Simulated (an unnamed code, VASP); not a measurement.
# WSeS (2H-WSSe bilayer, 3R (AB)) in two plane-wave programs

Aim: how closely do two programs agree when they are given the same cell, functional and k mesh? Of the first pair: The structure shown is the start of the unnamed-code relaxation below; VASP solves that cell, so the two are compared at the walk's first step.

Calculated with the unnamed code; plane waves, with VASP 6.6.1 beside it; PBE with D4.

## Step 1: The starting structure

The cell holds 6 atoms: 2 Se, 2 W and 2 S. Its edges and angles: a = 3.250 Å, b = 3.250 Å, c = 44.319 Å, α = 90.0°, β = 90.0°, γ = 120.0°. Vacuum lies along c. The height across the vacuum is the one that the program set for its solve, not the one typed.

## Step 2: unnamed code: relaxation, PBE with D4

The unnamed code runs on its default PAW (the set named soft_2) files.

The two programs are compared at the cell with which this relaxation starts, whose forces are those of its first step.

Contents of input.yaml:

```yaml
crystal:
  lattice:
    - [3.25, 0.0, 0.0]
    - [-1.625, 2.8145825623, 0.0]
    - [0.0, 0.0, 28.2596256168]
  atoms:
    - { symbol: Se, position: [0.3333333333, 0.6666666667, 0.3184755567] }
    - { symbol: W, position: [0.0, 0.0, 0.3860886228] }
    - { symbol: S, position: [0.3333333333, 0.6666666667, 0.4460360862] }
    - { symbol: Se, position: [0.6666666667, 0.3333333333, 0.5539639138] }
    - { symbol: W, position: [0.3333333333, 0.6666666667, 0.6215769798] }
    - { symbol: S, position: [0.6666666667, 0.3333333333, 0.6815244433] }
  periodic: [true, true, false]
kpoints:
  mp_grid: { grid: [12, 12, 1] }
hamiltonian:
  xc: pbe
  dispersion: d4
scf:
  occupations: { method: fermi_dirac, width: 0.05 }
  convergence: { dr2_threshold: 1.0e-09 }
relax:
  f_tol: 0.004
  max_steps: 90
  cell: {}
output:
  write_potential: true
  write_density: true
  volumetric_format: npy
```

Started as:

```console
> dft run input.yaml --threads 4 --pin off --max-ram 6144MiB --backend cpu --events-out ev --progress --plain --runs-dir out
```

Numbers of over 12 decimals in the logs are rounded to 6 here.

The program printed:

```text
Warning: crystal.periodic: the lattice vector that does not repeat stood 0.000° off the slab's normal, 28.260 Å along it as the deck builds it. The run solves the slab on a vector along the normal, 44.319 Å long, with every atom where it was (on the deck's vector they left 18.00 Å outside them, and the widest stretch free of ions among them is 3.05 Å). A fractional position that the run reports is one of the run's ce [...]
Warning: relax.cell: scf.convergence.dr2_threshold = 1e-9 eV is looser than the 1.46180155362e-10 eV advised for a relaxation that steers and ends on the stress (1e-10 eV for each atom of the cell: 6, times the square of relax.cell.stress_2d_tol = 0.05 N/m over 20.3 Å (the atoms' height at the walk's start and 5 Å past either face), 2.468e-2 GPa, over a crystal's default 0.05). What an SCF threshold leaves in a stress goes as its square root, and in the free energy as the threshold itself, and one threshold admits the most on a small cell: [figures from the program's tests cut] Set scf.convergence.dr2_threshold to 1.46180155362e-10 eV or tighter. [rest of the remark cut]
crystal.periodic: the lattice vector that does not repeat stood 0.000° off the slab's normal, 28.260 Å along it as the deck builds it. The run solves the slab on a vector along the normal, 44.319 Å long, with every atom where it was (on the deck's vector they left 18.00 Å outside them, and the widest stretch free of ions among them is 3.05 Å). A fractional position that the run reports is one of the run's cell, which [...]
Engine: dft, aarch64-unknown-linux-gnu
Pseudopotentials: kind: paw
Pseudopotential: Se, paw, valence charge 16, recommended cutoff 420 eV (normal), Se.paw
Pseudopotential: W, paw, valence charge 14, recommended cutoff 420 eV (normal), W.paw
Pseudopotential: S, paw, valence charge 6, recommended cutoff 420 eV (normal), S.paw
Functional definition: PBE
  parameter kappa = 0.804
  parameter beta = 0.066725
  exchange = pbe_x(kappa = kappa, mu = beta*pi^2/3)
  correlation = pbe_c(beta = beta)
Crystal: 6 atoms, lattice volume = 405.406 Å³
[...]
SCF iter   7: F=—  HF=-33518.453906 eV  |F-HF|=—  |Δ(HF+E_count)|=   1.43e-8  Δρ=1.16e-6  dr2=5.37e-9  ethr=1.12e-10  ⟨swp⟩=2.8  Hψ=1078  notcnv=0
SCF iter   8: F=-33518.453906 eV  HF=-33518.453906 eV  |F-HF|=1.20e-9  |Δ(HF+E_count)|=   1.74e-9  Δρ=2.00e-7  dr2=1.85e-10  ethr=1.39e-12  ⟨swp⟩=10.9  Hψ=7388  notcnv=0
SCF 7 converged in 8 iterations: F = -33518.453906 eV  dr2 = 1.85e-10
relax step   7: F+E_penalty+E_count = -33518.45390625 eV  Δ(F+E_penalty+E_count) = -4.853e-6 eV  max|allowed force component| = 6.598e-4 eV/Å  Δτ_max = 0.0023 Å  P = -0.003 N/m  Ω = 397.680 Å³  energy of the carried Pulay correction = +3.294e-4 eV  fix = [c, alpha, beta]  reactions: c -0.000 N/m  (8 SCF iters, accepted)
Initial wavefunctions: pseudopotential atomic-orbital guess (no wavefunctions were taken with the density)
iter 1 solved again at ethr=1.67e-7 eV; its pass at ethr=3.10e-3 eV (dr2=1.21e-4 eV) is discarded
SCF iter   1: F=—  HF=-33518.453730 eV  |F-HF|=—  |Δ(HF+E_count)|=         —  Δρ=1.66e-5  dr2=1.57e-7  ethr=1.67e-7  ⟨swp⟩=6.9  Hψ=9535  notcnv=0
SCF iter   2: F=—  HF=-33518.453526 eV  |F-HF|=—  |Δ(HF+E_count)|=   2.03e-4  Δρ=8.58e-6  dr2=4.33e-8  ethr=2.19e-10  ⟨swp⟩=5.1  Hψ=2663  notcnv=0
SCF iter   3: F=—  HF=-33518.453526 eV  |F-HF|=—  |Δ(HF+E_count)|=   2.80e-8  Δρ=1.59e-6  dr2=3.75e-8  ethr=6.01e-11  ⟨swp⟩=2.9  Hψ=1662  notcnv=0
SCF iter   4: F=—  HF=-33518.453526 eV  |F-HF|=—  |Δ(HF+E_count)|=   2.50e-9  Δρ=7.81e-7  dr2=8.21e-9  ethr=5.20e-11  ⟨swp⟩=2.8  Hψ=1305  notcnv=0
SCF iter   5: F=-33518.453526 eV  HF=-33518.453526 eV  |F-HF|=5.38e-10  |Δ(HF+E_count)|=  2.84e-10  Δρ=3.22e-7  dr2=5.90e-10  ethr=1.39e-12  ⟨swp⟩=15.0  Hψ=7879  notcnv=0
SCF 8 converged in 5 iterations: F = -33518.453526 eV  dr2 = 5.90e-10
relax step   8: F+E_penalty+E_count = -33518.45352647 eV  Δ(F+E_penalty+E_count) = +3.798e-4 eV  max|allowed force component| = 6.760e-4 eV/Å  Δτ_max = 0.0000 Å  P = +0.002 N/m  Ω = 397.680 Å³  fix = [c, alpha, beta]  reactions: c +0.000 N/m  stress off target by 2.36e-3 N/m on what of the cell is left free  SCF on the basis re-selected at this cell (its energy is not comparable with the rows above)  (5 SCF iters)
basis re-selected at this cell: Δ(F+E_penalty+E_count) = +3.798e-4 eV, ΔP = +0.005 N/m vs the last step (what re-selecting the basis moved, of the pressure what is left beyond the Pulay correction that the steps carried, after the strain that the cell walked since its last selection, with what the two solves' SCF thresholds leave and, on support functions, any second-order correction that the steps lacked; it is no m [...]
WARN: The output density's exchange-correlation potential varies sharply where the density is thin. Do not read a vacuum level from v_tot or v_xc, or from such a field of the output density. On a cell that repeats whose density bears no net charge and no dipole along the vacuum's axis use v_es (v_loc + v_h of the components); under efield.dipole_correction with no amplitude use v_es + v_field, which holds any externa [...]
SCF converged after 5 iterations
Free energy (F): -33518.453526 eV
Harris-Foulkes:  -33518.453526 eV  (|F-HF|=5.38e-10)
Internal energy: -33518.453525 eV  (E = F + TS)
E sigma→0 (E₀):  -33518.453526 eV
Entropy (-TS):   -0.000001 eV (-0.000 meV/atom)
Fermi energy:    -4.485737 eV
--- Per-component energies (eV) ---
  E_band       = -2284.744992
  E_kinetic    = 1356.385760
  E_local      = -383921.835849  (includes V_loc(G=0)·N_el)
  E_nonlocal   = -1132.729499
  E_hartree    = 191044.174520
  E_xc         = -938.921773
  E_vxc        = -852.117702  (∫ρ·V_xc dr)
  E_paw        = -22148.539342  (= ΣΔE_a)
  E_vpaw       = 177.204442  (= ΣTr[D̂ρ^β])
  E_aug_tail   = -0.001323  (compensation charges beyond the density's cutoff)
  E_ewald      = 182225.521328
  E_disp       = -2.507347  (pairwise vdW)
  E_smearing   = -0.000001  (= −TS)
  E_closure    = 0.000000  (closes the sum)
  Σ components = -33518.453526   (vs F -33518.453526, Δ=0.00e0)
--- Forces (eV/Å), atoms counted from 1 ---
  atom   1  Se     0.00000000     0.00000000     0.00012024
  atom   2  W      0.00000000    -0.00000000    -0.00067580
  atom   3  S     -0.00000000     0.00000000     0.00066720
  atom   4  Se     0.00000000     0.00000000    -0.00036034
  atom   5  W      0.00000000    -0.00000000    -0.00004896
  atom   6  S      0.00000000     0.00000000     0.00029879
  max |Σ_I F_I| component: 1.13e-6 eV/Å
--- 2D stress c σ (N/m, compression-positive) ---
        0.002362       0.000000      -0.000000
        0.000000       0.002362      -0.000000
       -0.000000      -0.000000       0.000000
  P = ½ c Tr σ = 0.0024 N/m
--- Band table (eV; the first three rows and the last of 19) ---
  k-point 0: bands = ["-79.5877", "-79.0163", "-53.1998", "-53.1998", "-53.1667", "-53.1667", "-53.1541", "-52.6438", "-52.6438", "-52.6159", "-52.6159", "-52.6052", "-43.8865", "-43.7220", "-43.7220", "-43.3135", "-43.1500", "-43.1500", "-20.5657", "-19.9968", "-19.0837", "-18.4486", "-12.1840", "-11.3131", "-8.3623", "-8.3623", "-8.3331", "-7.7654", "-7.7654", "-7.1353", "-6.9010", "-6.9010", "-6.3313", "-6.3313", "-5.6565", "-4.9794", "-2.7385", "-2.7385", "-2.4649", "-2.4649", "-2.1319", "-2.1319", "-1.8942", "-1.8942"]
  k-point 1: bands = ["-79.5867", "-79.0154", "-53.1998", "-53.1994", "-53.1668", "-53.1667", "-53.1539", "-52.6438", "-52.6434", "-52.6160", "-52.6159", "-52.6050", "-43.8827", "-43.7422", "-43.7267", "-43.3096", "-43.1701", "-43.1547", "-20.4540", "-19.8867", "-19.0304", "-18.3989", "-12.0479", "-11.1790", "-8.7479", "-8.3904", "-8.2821", "-8.0645", "-7.6820", "-7.3805", "-7.0535", "-6.9125", "-6.4866", "-6.4073", "-5.6515", "-5.1148", "-2.8973", "-2.7874", "-2.6917", "-2.4476", "-2.2845", "-2.2241", "-2.0798", "-1.8665"]
  k-point 2: bands = ["-79.5841", "-79.0128", "-53.1998", "-53.1983", "-53.1673", "-53.1669", "-53.1534", "-52.6438", "-52.6424", "-52.6164", "-52.6160", "-52.6045", "-43.8722", "-43.7969", "-43.7394", "-43.2991", "-43.2248", "-43.1674", "-20.1341", "-19.5721", "-18.8780", "-18.2575", "-11.6742", "-10.8167", "-9.4225", "-8.8740", "-8.7051", "-8.1450", "-7.9895", "-7.5339", "-7.3125", "-7.1213", "-6.7560", "-6.5760", "-5.9083", "-5.4841", "-3.4742", "-2.9546", "-2.9310", "-2.5387", "-2.3472", "-2.2643", "-2.0243", "-1.4462"]
  k-point 18: bands = ["-79.5717", "-79.0003", "-53.1969", "-53.1962", "-53.1686", "-53.1682", "-53.1510", "-52.6410", "-52.6402", "-52.6178", "-52.6173", "-52.6021", "-43.9423", "-43.9120", "-43.8217", "-43.3701", "-43.3399", "-43.2486", "-18.0935", "-17.9921", "-17.5486", "-17.3722", "-11.3150", "-11.0506", "-10.7078", "-10.5023", "-10.1839", "-9.5874", "-9.5479", "-9.0022", "-8.9234", "-8.5330", "-7.9517", "-7.5314", "-5.6805", "-5.1195", "-3.8706", "-3.2909", "-2.6751", "-2.1221", "-1.9064", "-1.2489", "-0.4104", "0.1761"]
  the weakly bound empty levels are not read free of the cell's end (no_gap_told)
--- Relaxed structure (7 steps of the walk, 6 accepted, 1 SCFs on fresh bases) ---
  F+E_penalty+E_count = -33518.45352647 eV   max|allowed force component| = 6.760e-4 eV/Å   (the final SCF, on the basis selected at the relaxed cell)
  cell:  # Å, volume = 397.6802 Å³
    - [3.218885, 0, 0]
    - [-1.609443, 2.787636, 0]
    - [0, 0, 44.319251]
  atoms:
    - { symbol: Se, position: [0.333333, 0.666667, 0.212018] }
    - { symbol: W, position: [3.0839528462168923e-17, 3.0839528465400113e-18, 0.250798] }
    - { symbol: S, position: [0.333333, 0.666667, 0.285533] }
    - { symbol: Se, position: [0.666667, 0.333333, 0.352390] }
    - { symbol: W, position: [0.333333, 0.666667, 0.391130] }
    - { symbol: S, position: [0.666667, 0.333333, 0.425931] }
```

Run time: 1.7 min. Hardware: 4 threads of Arm Neoverse V1, shared host.

Reading the cycles: dr2 is the Hartree energy of the density residual (eV), the measure of convergence; HF is the Harris–Foulkes estimate of the energy, which meets the free energy F at convergence.

## Step 3: VASP: single point, PBE with D4, start cell, pair 1

The same cell, functional, mesh and smearing now go to VASP, with its own data sets.

Lines of VASP's logs that name or quote its potential files are left out.

Contents of INCAR:

```
SYSTEM = WSeS
PREC = Accurate
ENCUT = 520
EDIFF = 1E-06
NELM = 120
ISMEAR = -1
SIGMA = 0.05
LREAL = .FALSE.
ALGO = Normal
GGA = PE
IVDW = 13
NBANDS = 24
LASPH = .TRUE.
LORBIT = 11
LWAVE = .FALSE.
LCHARG = .FALSE.
ISIF = 2
LDIPOL = .TRUE.
IDIPOL = 3
DIPOL = 0.5 0.5 0.32
LVHAR = .TRUE.
GGA_COMPAT = .FALSE.
EFERMI = MIDGAP
NELMDL = -8
KPAR = 2
```

Contents of POSCAR:

```
WSeS
1.0
    3.2500000000      0.0000000000      0.0000000000
   -1.6250000000      2.8145830000      0.0000000000
    0.0000000000      0.0000000000     44.3192510000
Se W S
2 2 2
Direct
    0.3333332149      0.6666664298      0.2030720239
    0.6666666075      0.3333332149      0.3532282845
    0.0000000000      0.0000000000      0.2461846659
    0.3333332149      0.6666664298      0.3963409264
    0.3333332149      0.6666664298      0.2844094319
    0.6666666075      0.3333332149      0.4345656925
```

Contents of KPOINTS:

```
Automatic mesh
0
Gamma
12 12 1
0 0 0
```

Potentials, in the order of the species: Se, W and S (PBE family, release 64).

Started as:

```console
> mpirun -np 2 vasp_std
```

The program printed:

```text
[banner, memory and clock lines left out]
running    2 mpi-ranks, on    1 nodes
 distrk:  each k-point on    1 cores,    2 groups
 distr:  one band on    1 cores,    1 groups

 POSCAR found type information on POSCAR SeW S
 POSCAR found :  3 types and       6 ions
 LDA part: xc-table for (Slater+PW92), standard interpolation
 POSCAR, INCAR and KPOINTS ok, starting setup
 FFT: planning ... GRIDC
 FFT: planning ... GRID_SOFT
 FFT: planning ... GRID
 WAVECAR not read
 entering main loop
       N       E                     dE             d eps       ncg     rms          rms(c)
DAV:   1     0.274631176398E+03    0.27463E+03   -0.12130E+04   912   0.111E+03
DAV:   2    -0.708610149003E+01   -0.28172E+03   -0.27219E+03  1472   0.208E+02
DAV:   3    -0.461112655898E+02   -0.39025E+02   -0.38594E+02  1160   0.884E+01
DAV:   4    -0.472993347648E+02   -0.11881E+01   -0.11785E+01  1256   0.186E+01
DAV:   5    -0.473381116705E+02   -0.38777E-01   -0.38736E-01  1296   0.310E+00
DAV:   6    -0.473392227504E+02   -0.11111E-02   -0.11105E-02  1312   0.538E-01
DAV:   7    -0.473392805448E+02   -0.57794E-04   -0.57777E-04  1360   0.106E-01
DAV:   8    -0.473392829854E+02   -0.24405E-05   -0.24403E-05  1224   0.170E-02    0.275E+01
DAV:   9    -0.451232105742E+02    0.22161E+01   -0.16639E+01  1296   0.193E+01    0.117E+01
DAV:  10    -0.448874809425E+02    0.23573E+00   -0.11945E+01  1288   0.171E+01    0.847E+00
DAV:  11    -0.443025693254E+02    0.58491E+00   -0.23712E+00  1272   0.848E+00    0.117E+00
DAV:  12    -0.442933224298E+02    0.92469E-02   -0.23183E-01  1280   0.356E+00    0.595E-01
DAV:  13    -0.442945460801E+02   -0.12237E-02   -0.54340E-02  1160   0.152E+00    0.358E-01
DAV:  14    -0.442930735755E+02    0.14725E-02   -0.11081E-02  1264   0.565E-01    0.224E-01
[...]
DAV:  24    -0.442927008093E+02   -0.24190E-04   -0.56907E-07   824   0.344E-03    0.171E-03
DAV:  25    -0.442927295589E+02   -0.28750E-04   -0.92282E-07   872   0.312E-03    0.105E-03
DAV:  26    -0.442927402177E+02   -0.10659E-04   -0.15087E-07   712   0.154E-03    0.725E-04
DAV:  27    -0.442927525410E+02   -0.12323E-04   -0.32523E-07   792   0.154E-03    0.466E-04
DAV:  28    -0.442927552886E+02   -0.27475E-05   -0.48937E-08   664   0.882E-04    0.537E-04
DAV:  29    -0.442927568659E+02   -0.15773E-05   -0.26424E-08   616   0.501E-04    0.240E-04
DAV:  30    -0.442927589422E+02   -0.20763E-05   -0.56654E-08   656   0.565E-04    0.122E-04
DAV:  31    -0.442927591413E+02   -0.19911E-06   -0.88840E-09   536   0.308E-04
   1 F= -.46621802E+02 E0= -.46621754E+02  d E =-.958693E-04
```

Hardware: 2 MPI ranks of Intel Xeon 6975P-C (Granite Rapids), shared host.

Parts of OUTCAR (step 3):

```text
ion  position               nearest neighbor table
   1  0.333  0.667  0.203-   3 2.68   3 2.68   3 2.68
   2  0.667  0.333  0.353-   4 2.68   4 2.68   4 2.68
   3  0.000  0.000  0.246-   5 2.53   5 2.53   5 2.53   1 2.68   1 2.68   1 2.68
   4  0.333  0.667  0.396-   6 2.53   6 2.53   6 2.53   2 2.68   2 2.68   2 2.68
   5  0.333  0.667  0.284-   3 2.53   3 2.53   3 2.53
   6  0.667  0.333  0.435-   4 2.53   4 2.53   4 2.53

  LATTYP: Found a hexagonal cell.
 ALAT       =     3.2500000000
 C/A-ratio  =    13.6366926154

 Subroutine GETGRP returns: Found  6 space group operations
 (whereof  6 operations were pure point group operations)

The static configuration has the point symmetry C_3v.

 Found     19 irreducible k-points:

   k-points           NKPTS =     19   k-points in BZ     NKDIM =     19   number of bands    NBANDS=     24

   dimension x,y,z NGX =    24 NGY =   24 NGZ =  336
   dimension x,y,z NGXF=    48 NGYF=   48 NGZF=  672

   ENCUT  =  520.0 eV  38.22 Ry    6.18 a.u.   6.04  6.04 82.40*2*pi/ulx,y,z

   NELECT =      36.0000    total number of electrons

 k-points in reciprocal lattice and weights: Automatic mesh
   0.00000000  0.00000000  0.00000000       0.007
   0.08333333  0.00000000  0.00000000       0.042
   0.16666667  0.00000000  0.00000000       0.042
   0.25000000  0.00000000  0.00000000       0.042
   0.33333333  0.00000000  0.00000000       0.042
   0.41666667  0.00000000  0.00000000       0.042
   0.50000000  0.00000000  0.00000000       0.021
   0.08333333  0.08333333  0.00000000       0.042
   0.16666667  0.08333333  0.00000000       0.083
[...]
0.33333333  0.25000000  0.00000000       0.083
   0.33333333  0.33333333  0.00000000       0.014

 dipolmoment           0.000000      0.000000      0.067975 electrons x Angstroem

 average (electrostatic) potential at core
       1 -60.8067       2 -60.2301       3 -48.6169       4 -48.0234       5 -94.0413
       6 -93.4197

 E-fermi :  -1.6992

 k-point     1 :       0.0000    0.0000    0.0000
  band No.  band energies     occupation
    ...
     14      -3.1861      2.00000
     15      -3.0163      2.00000
     16      -2.5920      2.00000
     17      -2.5920      2.00000
     18      -2.4319      2.00000
     19      -0.0168      0.00000
     20      -0.0168      0.00000
     21       0.2484      0.00000
     22       0.2485      0.00000
     23       0.6096      0.00000
    ...

 k-point     2 :       0.0833    0.0000    0.0000
  band No.  band energies     occupation
    ...
     14      -3.3172      2.00000
     15      -3.0759      2.00000
     16      -2.7251      2.00000
     17      -2.7221      2.00000
     18      -2.4712      2.00000
     19      -0.3238      0.00000
     20      -0.0783      0.00000
     21       0.0062      0.00000
     22       0.2900      0.00000
     23       0.3401      0.00000
    ...

 k-point     3 :       0.1667    0.0000    0.0000
  band No.  band energies     occupation
    ...
     14      -3.5143      2.00000
     15      -3.4177      2.00000
     16      -3.0881      2.00000
     17      -2.9285      2.00000
     18      -2.6304      2.00000
     19      -0.9434      0.00000
     20      -0.3297      0.00000
     21      -0.2746      0.00000
     22       0.0400      0.00000
     23       0.3266      0.00000
    ...

  DFT-D4 for vdW energy calculation

  Edisp (eV):   -2.32904

  Total      -8.21521    -8.21521   -19.75745    -0.00000     0.00000    -0.00000
  in kB     -32.46678   -32.46679   -78.08211    -0.00000     0.00000    -0.00000
  external pressure =      -47.67 kB  Pullay stress =        0.00 kB

  energy-cutoff  :      520.00
  volume of cell :      405.41
      direct lattice vectors                 reciprocal lattice vectors
     3.250000000  0.000000000  0.000000000     0.307692308  0.177646209  0.000000000
    -1.625000000  2.814583000  0.000000000     0.000000000  0.355292418  0.000000000
     0.000000000  0.000000000 44.319251000     0.000000000  0.000000000  0.022563558

 POSITION                                       TOTAL-FORCE (eV/Angst)
 -----------------------------------------------------------------------------------
      0.00000      1.87639      9.00000        -0.000000      0.000000      2.774149
      1.62500      0.93819     15.65481         0.000000     -0.000000      2.722039
      0.00000      0.00000     10.91072         0.000000     -0.000000     -0.125939
      0.00000      1.87639     17.56553         0.000000      0.000000     -0.146896
      0.00000      1.87639     12.60481        -0.000000     -0.000000     -2.595979
      1.62500      0.93819     19.25963         0.000000      0.000000     -2.627374
 -----------------------------------------------------------------------------------
    total drift:                               -0.000000      0.000912      0.000223

  FREE ENERGIE OF THE ION-ELECTRON SYSTEM (eV)
  ---------------------------------------------------
  free  energy   TOTEN  =       -46.6218024066 eV

  energy  without entropy=      -46.6217065373  energy(sigma->0) =      -46.62175447

 vacuum level on the upper side and lower side of the slab         3.663         2.318

 total charge
# of ion       s       p       d       tot
------------------------------------------
    1        1.482   2.263   0.049   3.793
    2        1.485   2.258   0.050   3.793
    3        0.493   0.540   3.945   4.979
    4        0.494   0.541   3.944   4.979
    5        1.364   2.281   0.000   3.645
    6        1.362   2.282   0.000   3.644
--------------------------------------------------
tot          6.680  10.166   7.989  24.834

[... 3 further parts left out ...]
```

This run has no spin polarisation, so a moment on W, if there is one, isn't seen. The data set W keeps the semicore shell frozen, which is cheaper and a little less accurate.

[end of part 1 of 2]

[Lines on the potential files, build, host, timing and source positions are cut from VASP's logs without a mark.]

[Logs are printed without paths, hosts, clocks, repeated set-up lines and the standing remarks that a program may print on its own settings, such as how far it seeks lower states.]

[Hosts, paths, dates, database ids (printed as entryN), source tags and the programs' standing remarks are cut or masked in the printed files.]

[VASP runs that did not converge can be left out without a line of their own.]
